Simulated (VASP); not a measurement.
# CsTeO3 (Pm-3m) in VASP: single point with r2SCAN

Aim: the single point of CsTeO3 with r2SCAN.

Program: VASP 6.6.1. These are calculated values, not measurements. Logs are shortened: lines on timing, memory, paths and dates and some standing lists are left out, and cuts for length are marked.

## Step 1: The cell of the first run

The structure is cubic, space group Pm-3m (No. 221). Conventional cell: a = 4.722 Å, b = 4.722 Å, c = 4.722 Å, α = 90.00°, β = 90.00°, γ = 90.00°. Within 4.4 Å of Cs (site symmetry m-3m) lie 12 O at 3.34 Å and 8 Te at 4.09 Å. Within 3.1 Å of Te (site symmetry m-3m) lie 6 O at 2.36 Å. Within 3.1 Å of O (site symmetry 4/mmm) lie 2 Te at 2.36 Å.

## Step 2: Single point, r2SCAN

The input, POSCAR:

```
CsTeO3
1.0
    4.7222370000      0.0000000000      0.0000000000
    0.0000000000      4.7222370000      0.0000000000
    0.0000000000      0.0000000000      4.7222370000
Cs Te O
1 1 3
Direct
    0.0000000000      0.0000000000      0.0000000000
    0.5000000000      0.5000000000      0.5000000000
    0.5000000000      0.5000000000      0.0000000000
    0.0000000000      0.5000000000      0.5000000000
    0.5000000000      0.0000000000      0.5000000000
```

The input, INCAR.step1:

```
SYSTEM = CsTeO3
  PREC = Accurate
  ENCUT = 660
  ISMEAR = -1
  SIGMA = 0.1
  LREAL = .FALSE.
  LASPH = .TRUE.
  NELM = 120
  NBANDS = 24
  GGA = PE
  ALGO = Normal
  EDIFF = 1E-5
  LWAVE = .TRUE.
  LCHARG = .FALSE.
  GGA_COMPAT = .FALSE.
```

The input, INCAR.step2:

```
SYSTEM = CsTeO3
  PREC = Accurate
  ENCUT = 660
  EDIFF = 1E-6
  ISMEAR = -1
  SIGMA = 0.1
  LREAL = .FALSE.
  LASPH = .TRUE.
  NELM = 120
  ALGO = Normal
  ISIF = 2
  LWAVE = .FALSE.
  LCHARG = .FALSE.
  METAGGA = R2SCAN
  LMIXTAU = .TRUE.
  NBANDS = 24
  ISTART = 1
  GGA_COMPAT = .FALSE.
```

The input, KPOINTS:

```
regular mesh
0
G
  7 7 7
  0 0 0
```

Potentials or basis: VASP PAW PBE potentials, release 64 (Cs_sv, Te, O).

Command:

```sh
> cat potpaw_PBE.64/Cs_sv/POTCAR potpaw_PBE.64/Te/POTCAR potpaw_PBE.64/O/POTCAR > POTCAR
> cp INCAR.step1 INCAR
> mpirun -np 1 vasp_std > vasp.out
> cp INCAR.step2 INCAR
> mpirun -np 1 vasp_std > vasp.out
```

OUTCAR:

```text
SYSTEM = CsTeO3
   PREC = Accurate
   ENCUT = 660
   EDIFF = 1E-6
   ISMEAR = -1
   LREAL = .FALSE.
   LASPH = .TRUE.
   NELM = 120
   ISIF = 2
   METAGGA = R2SCAN
   ISTART = 1

 ion  position               nearest neighbor table
   1  0.000  0.000  0.000-
   2  0.500  0.500  0.500-   3 2.36   4 2.36   5 2.36   3 2.36   5 2.36   4 2.36
   3  0.500  0.500  0.000-   2 2.36   2 2.36
   4  0.000  0.500  0.500-   2 2.36   2 2.36
   5  0.500  0.000  0.500-   2 2.36   2 2.36

  LATTYP: Found a simple cubic cell.
 ALAT       =     4.7222370000

  Lattice vectors:

 A1 = (   4.7222370000,   0.0000000000,   0.0000000000)
 A2 = (   0.0000000000,   4.7222370000,   0.0000000000)
 A3 = (   0.0000000000,   0.0000000000,   4.7222370000)

Analysis of symmetry for initial positions (statically):
=====================================================================
 Subroutine PRICEL returns:
 Original cell was already a primitive cell.

 Routine SETGRP: Setting up the symmetry group for a
 simple cubic supercell.

 Subroutine GETGRP returns: Found 48 space group operations
 (whereof 48 operations were pure point group operations)
 out of a pool of 48 trial point group operations.

The static configuration has the point symmetry O_h .

Analysis of symmetry for dynamics (positions and initial velocities):
=====================================================================
 Subroutine PRICEL returns:
 Original cell was already a primitive cell.

 Routine SETGRP: Setting up the symmetry group for a
 simple cubic supercell.

 Subroutine GETGRP returns: Found 48 space group operations
 (whereof 48 operations were pure point group operations)
 out of a pool of 48 trial point group operations.

The dynamic configuration has the point symmetry O_h .

 Subroutine INISYM returns: Found 48 space group operations
 (whereof 48 operations are pure point group operations),
 and found     1 'primitive' translations

----------------------------------------------------------------------------------------

                                     Primitive cell

  volume of cell :     105.3036

  direct lattice vectors                    reciprocal lattice vectors
     4.722237000  0.000000000  0.000000000     0.211764043  0.000000000  0.000000000
     0.000000000  4.722237000  0.000000000     0.000000000  0.211764043  0.000000000
     0.000000000  0.000000000  4.722237000     0.000000000  0.000000000  0.211764043

  length of vectors
     4.722237000  4.722237000  4.722237000     0.211764043  0.211764043  0.211764043

  position of ions in fractional coordinates (direct lattice)
     0.000000000  0.000000000  0.000000000
     0.500000000  0.500000000  0.500000000
     0.500000000  0.500000000  0.000000000
     0.000000000  0.500000000  0.500000000
     0.500000000  0.000000000  0.500000000

  ion indices of the primitive-cell ions
   primitive index   ion index
                 1           1
                 2           2
                 3           3
                 4           4
                 5           5

----------------------------------------------------------------------------------------

 KPOINTS: regular mesh

Automatic generation of k-mesh.
 Grid dimensions read from file:
 generate k-points for:    7    7    7

 Generating k-lattice:

  Cartesian coordinates                     Fractional coordinates (reciprocal lattice)
     0.030252006  0.000000000  0.000000000     0.142857143  0.000000000  0.000000000
     0.000000000  0.030252006  0.000000000     0.000000000  0.142857143  0.000000000
     0.000000000  0.000000000  0.030252006     0.000000000  0.000000000  0.142857143

  Length of vectors
     0.030252006  0.030252006  0.030252006

  Shift w.r.t. Gamma in fractional coordinates (k-lattice)
     0.000000000  0.000000000  0.000000000

 Subroutine IBZKPT returns following result:
 ===========================================

 Found     20 irreducible k-points:

 Following reciprocal coordinates:
            Coordinates               Weight
  0.000000  0.000000  0.000000      1.000000
  0.142857  0.000000  0.000000      6.000000
  0.285714  0.000000  0.000000      6.000000
  0.428571  0.000000  0.000000      6.000000
  0.142857  0.142857  0.000000     12.000000
  0.285714  0.142857  0.000000     24.000000
[... 12 lines left out ...]
  0.428571  0.428571  0.285714     24.000000
  0.428571  0.428571  0.428571      8.000000
   k-points           NKPTS =     20   k-points in BZ     NKDIM =     20   number of bands    NBANDS=     24
   number of dos      NEDOS =    301   number of ions     NIONS =      5
   total plane-waves  NPLWV =  64000
   dimension x,y,z NGX =    40 NGY =   40 NGZ =   40
   dimension x,y,z NGXF=    80 NGYF=   80 NGZF=   80
   ions per type =               1   1   3
   NGX,Y,Z   is equivalent  to a cutoff of  14.08, 14.08, 14.08 a.u.
   NGXF,Y,Z  is equivalent  to a cutoff of  28.16, 28.16, 28.16 a.u.
 SYSTEM =  CsTeO3
   PREC   = accura    normal or accurate (medium, high low for compatibility)
   ISTART =      1    job   : 0-new  1-cont  2-samecut
   ICHARG =      0    charge: 1-file 2-atom 10-const
   ISPIN  =      1    spin polarized calculation?
   LNONCOLLINEAR =      F non collinear calculations
   LSORBIT =      F    spin-orbit coupling
   LASPH  =      T    aspherical Exc in radial PAW
   ENCUT  =  660.0 eV  48.51 Ry    6.96 a.u.   9.89  9.89  9.89*2*pi/ulx,y,z
   NELM   =    120;   NELMIN=  2; NELMDL=  0     # of ELM steps
   EDIFF  = 0.1E-05   stopping-criterion for ELM
   LREAL  =      F    real-space projection
   EDIFFG = 0.1E-04   stopping-criterion for IOM
   NSW    =      0    number of steps for IOM
   IBRION =     -1    ionic relax: 0-MD 1-quasi-New 2-CG
   NFREE  =      0    steps in history (QN), initial steepest desc. (CG)
   ISIF   =      2    stress and relaxation
   ISYM   =      2    0-nonsym 1-usesym 2-fastsym
   POTIM  = 0.5000    time-step for ionic-motion
   TEBEG  =    0.0;   TEEND  =   0.0 temperature during run
   PSTRESS=    0.0 pullay stress
   NELECT =      33.0000    total number of electrons
   NUPDOWN=      -1.0000    fix difference up-down
   EMIN   =  10.00;   EMAX   =-10.00  energy-range for DOS
   EFERMI =   0.00;   METHOD = LEGACY
   ISMEAR =    -1;   SIGMA  =   0.10  broadening in eV -4-tet -1-fermi 0-gaus
   EFERMI_NEDOS =   21; number of points for ismear=-14 and -15
   IALGO  =     38    algorithm
   IMIX   =      4    mixing-type and parameters
     AMIX     =   0.40;   BMIX     =  1.00
     AMIX_MAG =   1.60;   BMIX_MAG =  1.00
  volume/ion in A,a.u.               =      21.06       142.12
  Fermi-wavevector in a.u.,A,eV,Ry     =   1.111984  2.101344 16.823705  1.236507
  Thomas-Fermi vector in A             =   2.248553
   LORBIT       =      0    0 simple, 1 ext, 2 COOP (PROOUT), +10 PAW based schemes
   METAGGA = R2SCAN    functional components
   LHFCALC =     F    Hartree Fock is set to
   AEXX    =    0.0000 exact exchange contribution
   IVDW    =     0    specifies the selected vdW correction
   LEPSILON=     F    determine dielectric tensor
   LRPA    =     F    only Hartree local field effects (RPA)
 non-spin polarized calculation
  energy-cutoff  :      660.00
  volume of cell :      105.30
 maximum number of plane-waves:      4072
 NGX is ok and might be reduce to    40
   NGX = 19   NGY = 19   NGZ = 19

 number of electron      33.0000019 magnetization

 Free energy of the ion-electron system (eV)
  ---------------------------------------------------
  ext. energy  EPLUGINS =         0.00000000
  ---------------------------------------------------
  free energy    TOTEN  =       -71.73405921 eV

  energy without entropy =      -71.58153310  energy(sigma->0) =      -71.65779615

 E-fermi :   0.6836     XC(G=0):  -9.5789

 val. band max:        0.6731380206   @ k =   0.4286   0.4286   0.4286
 cond. band min:       1.0332013816   @ k =   0.4286   0.4286   0.2857
 fundamental gap:      0.3600633611
 Fermi energy:         0.6836282878

 k-point     1 :       0.0000    0.0000    0.0000
  band No.  band energies     occupation
      1     -18.4596      2.00000
      2     -16.8328      2.00000
      3     -15.7701      2.00000
      4     -15.7701      2.00000
      5      -7.8632      2.00000
      6      -5.1210      2.00000
[... 16 lines left out ...]
     23       8.1754      0.00000
     24       9.5857      0.00000

 k-point     2 :       0.1429    0.0000    0.0000
  band No.  band energies     occupation
      1     -18.4431      2.00000
      2     -16.8069      2.00000
      3     -15.8142      2.00000
      4     -15.7693      2.00000
      5      -8.1606      2.00000
      6      -5.0712      2.00000
[... 16 lines left out ...]
     23       8.5661      0.00000
     24       9.7046      0.00000

 k-point     3 :       0.2857    0.0000    0.0000
  band No.  band energies     occupation
      1     -18.4052      2.00000
      2     -16.7378      2.00000
      3     -15.9249      2.00000
      4     -15.7676      2.00000
      5      -8.6606      2.00000
      6      -4.9431      2.00000
[... 16 lines left out ...]
     23       9.6505      0.00000
     24      10.0541      0.00000
[... 406 lines left out ...]
 k-point    19 :       0.4286    0.4286    0.2857
  band No.  band energies     occupation
      1     -18.3227      2.00000
      2     -16.2236      2.00000
      3     -16.0666      2.00000
      4     -16.0344      2.00000
      5     -10.5928      2.00000
      6      -5.1307      2.00000
[... 16 lines left out ...]
     23      10.3910      0.00000
     24      10.7347      0.00000

 k-point    20 :       0.4286    0.4286    0.4286
  band No.  band energies     occupation
      1     -18.3158      2.00000
      2     -16.1350      2.00000
      3     -16.0631      2.00000
      4     -16.0631      2.00000
      5     -10.8990      2.00000
      6      -5.1765      2.00000
[... 16 lines left out ...]
     23      10.2485      0.00000
     24      11.8566      0.00000

------------------------ aborting loop because EDIFF is reached ----------------------------------------

  FORCE on cell =-STRESS in cart. coord.  units (eV):
  Direction    XX          YY          ZZ          XY          YZ          ZX
  --------------------------------------------------------------------------------------
  -------------------------------------------------------------------------------------
  Total      -11.0165764    -11.0165764    -11.0165764     -0.0000000     -0.0000000      0.0000000
  in kB     -167.6153903   -167.6153903   -167.6153903     -0.0000000     -0.0000000      0.0000000
  external PRESSURE =    -167.6153903 kB  Pullay stress =       0.0000000 kB

 VOLUME and BASIS-vectors are now :
 -----------------------------------------------------------------------------
  energy-cutoff  :      660.00
  volume of cell :      105.30
      direct lattice vectors                 reciprocal lattice vectors
     4.722237000  0.000000000  0.000000000     0.211764043  0.000000000  0.000000000
     0.000000000  4.722237000  0.000000000     0.000000000  0.211764043  0.000000000
     0.000000000  0.000000000  4.722237000     0.000000000  0.000000000  0.211764043

 POSITION                                       TOTAL-FORCE (eV/Angst)
 -----------------------------------------------------------------------------------
      0.00000      0.00000      0.00000         0.000000      0.000000      0.000000
      2.36112      2.36112      2.36112         0.000000      0.000000      0.000000
      2.36112      2.36112      0.00000         0.000000      0.000000      0.000000
      0.00000      2.36112      2.36112         0.000000      0.000000      0.000000
      2.36112      0.00000      2.36112         0.000000      0.000000      0.000000
 -----------------------------------------------------------------------------------
    total drift:                                0.000000     -0.000000     -0.000000

  FREE ENERGIE OF THE ION-ELECTRON SYSTEM (eV)
  ---------------------------------------------------
  free  energy   TOTEN  =       -71.7340592091 eV

  energy  without entropy=      -71.5815330977  energy(sigma->0) =      -71.65779615
```

Run time: 4.3 min. Hardware: 1 thread of Intel Xeon 8259CL, shared host; peak memory 0.3 GiB.

What came out:

| Item | Value |
| --- | --- |
| Free energy | -71.7341 eV |
| Pressure | -16.8 GPa |
| Band gap on the k mesh | zero (an odd number of electrons rules out a gap without spin polarisation) |

Levels at points of the mesh, in eV from the Fermi level:
| k point | band 15 | band 16 | band 17 | band 18 | band 19 | band 20 |
| --- | --- | --- | --- | --- | --- | --- |
| (0.00, 0.00, 0.00) | -0.30 | -0.30 | -0.30 | 6.28 | 6.28 | 6.28 |

Caveat: the cell stands under tension; the PAW data sets were made with another functional, which shifts forces and pressure a little; spin-orbit coupling is left out, which moves the levels of the heavy elements; an odd number of electrons without spin polarisation forces a metal; a magnetic or distorted state may lie lower.

The gap in the log of VASP goes by the Fermi energy; the results here count the filled bands.